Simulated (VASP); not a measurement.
Computed with r2SCAN meta-GGA, VASP's PBE PAW potentials (set 64) (plane waves; VASP). Each cell was relaxed at this level, without spin-orbit coupling.

Task: Which of these comes out without a gap?
A. InP, F-43m (216)
B. SrTe, Fm-3m (225)
C. SiO2, P3_221 (154)
D. HfB2, P6/mmm (191)

Result: D, HfB2, P6/mmm (191). The others have gaps of 6.58 eV (SiO2, P3_221 (154)), 1.04 eV (InP, F-43m (216)), 2.15 eV (SrTe, Fm-3m (225)).
